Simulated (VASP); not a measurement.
A convergence study with VASP on Ir (fcc): a few settings are varied, all else stays as given below, so the limit is that of these other settings. The cell's lengths are 1 % over those of the tabulated start, so it is off equilibrium.

```
CELL_PARAMETERS angstrom
      0.00000     1.93920     1.93920
      1.93920     0.00000     1.93920
      1.93920     1.93920     0.00000
ATOMIC_POSITIONS crystal
  Ir 0.00000 0.00000 0.00000
```

The numbers are results of PBEsol GGA, VASP's PBE PAW potentials (set 64) (plane waves; VASP 6.6.1), not measurements. The last row used: LREAL = Auto, 600 eV cut-off, 14×14×14 Γ-centred mesh, first-order Methfessel-Paxton smearing of 0.10 eV, potentials Ir.

```json
[
 {"setting": "ENCUT = 300, LREAL = .FALSE., PREC = Normal", "E (eV/atom)": "-9.7913", "pressure (GPa)": "-13.09", "plane waves": "190"},
 {"setting": "ENCUT = 400, LREAL = .FALSE., PREC = Normal", "E (eV/atom)": "-9.7888", "pressure (GPa)": "-12.24", "plane waves": "283"},
 {"setting": "ENCUT = 500, LREAL = .FALSE., PREC = Normal", "E (eV/atom)": "-9.7887", "pressure (GPa)": "-12.33", "plane waves": "388"},
 {"setting": "ENCUT = 600, LREAL = .FALSE., PREC = Normal", "E (eV/atom)": "-9.7888", "pressure (GPa)": "-12.23", "plane waves": "531"},
 {"setting": "ENCUT = 500, LREAL = .FALSE., PREC = Accurate", "E (eV/atom)": "-9.7887", "pressure (GPa)": "-12.33", "plane waves": "388"},
 {"setting": "ENCUT = 600, LREAL = .FALSE., PREC = Accurate", "E (eV/atom)": "-9.7888", "pressure (GPa)": "-12.23", "plane waves": "531"},
 {"setting": "ENCUT = 300, LREAL = Auto, PREC = Normal", "E (eV/atom)": "-9.7917", "pressure (GPa)": "-13.06", "plane waves": "190"},
 {"setting": "ENCUT = 400, LREAL = Auto, PREC = Normal", "E (eV/atom)": "-9.7890", "pressure (GPa)": "-12.30", "plane waves": "283"},
 {"setting": "ENCUT = 500, LREAL = Auto, PREC = Normal", "E (eV/atom)": "-9.7890", "pressure (GPa)": "-12.36", "plane waves": "388"},
 {"setting": "ENCUT = 600, LREAL = Auto, PREC = Normal", "E (eV/atom)": "-9.7898", "pressure (GPa)": "-12.71", "plane waves": "531"},
 {"setting": "ENCUT = 300, LREAL = Auto, PREC = Accurate", "E (eV/atom)": "-9.7917", "pressure (GPa)": "-13.06", "plane waves": "190"},
 {"setting": "ENCUT = 400, LREAL = Auto, PREC = Accurate", "E (eV/atom)": "-9.7893", "pressure (GPa)": "-12.24", "plane waves": "283"},
 {"setting": "ENCUT = 500, LREAL = Auto, PREC = Accurate", "E (eV/atom)": "-9.7887", "pressure (GPa)": "-12.31", "plane waves": "388"},
 {"setting": "ENCUT = 600, LREAL = Auto, PREC = Accurate", "E (eV/atom)": "-9.7898", "pressure (GPa)": "-12.40", "plane waves": "531"}
]
```

At 600 eV the pressure is -12.23 GPa with reciprocal-space projection (LREAL = .FALSE.) at either PREC, but -12.71 GPa (Normal) and -12.40 GPa (Accurate) with LREAL = Auto. These shifts are numerical errors of the real-space projection, and here a higher cut-off doesn't remove them.

Left out are rungs that failed or repeat a setting and relaxations that didn't move; long series are thinned to 24 rows.

The compound is Ir in the fcc structure. The cell was not relaxed at this level.
